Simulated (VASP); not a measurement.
Computed with r2SCAN meta-GGA, VASP's PBE PAW potentials (set 64) (plane waves; VASP).

VASP input:

### POSCAR
```
MoSe2
1.0
  3.3193404451   0.0000000000   0.0000000000
 -1.6596702225   2.8746335815   0.0000000000
  0.0000000000   0.0000000000  13.6051317556
Mo Se
2 4
Direct
  0.6666670000   0.3333330000   0.7500000000
  0.3333330000   0.6666670000   0.2500000000
  0.6666670000   0.3333330000   0.3717721070
  0.3333330000   0.6666670000   0.8717721070
  0.3333330000   0.6666670000   0.6282278930
  0.6666670000   0.3333330000   0.1282278930
```

### INCAR
```
SYSTEM = MoSe2
PREC = Accurate
ENCUT = 480
EDIFF = 1E-6
NELM = 100
ALGO = Normal
LREAL = .FALSE.
LASPH = .TRUE.
ISMEAR = 0
SIGMA = 0.05
METAGGA = R2SCAN
LMIXTAU = .TRUE.
LMAXMIX = 4
LWAVE = .FALSE.
LCHARG = .FALSE.
IBRION = 2
ISIF = 3
NSW = 60
EDIFFG = -0.02
```

**KPOINTS**
```
Automatic mesh
0
Gamma
7 7 2
0 0 0
```

POTCAR, in this order: Mo_sv Se (PBE.64 set). Program: vasp_std.

Problem. Estimate the energy per atom (σ→0).

Solution. 
```json
{
  "energy per atom (σ→0)": "-18.983 eV/atom"
}
```

File OSZICAR:
```
...
DAV:  22    -0.113895357908E+03   -0.78664E-03   -0.88549E-05  1167   0.748E-02    0.103E-01
DAV:  23    -0.113896198666E+03   -0.84076E-03   -0.59153E-04  1214   0.139E-01    0.707E-02
DAV:  24    -0.113896600390E+03   -0.40172E-03   -0.29836E-04  1020   0.106E-01    0.555E-02
DAV:  25    -0.113896582896E+03    0.17493E-04   -0.94265E-05  1119   0.624E-02    0.600E-02
DAV:  26    -0.113896591640E+03   -0.87440E-05   -0.11270E-05  1053   0.245E-02    0.548E-02
DAV:  27    -0.113896617600E+03   -0.25960E-04   -0.39331E-05  1076   0.332E-02    0.516E-02
DAV:  28    -0.113896617070E+03    0.52980E-06   -0.67883E-06  1095   0.117E-02
   1 F= -.11389662E+03 E0= -.11389662E+03  d E =-.113897E+03
```

The compound is MoSe2 in the 2H layered structure. It was relaxed first, which changed the volume by +7 %. The start is the result of an earlier pass.
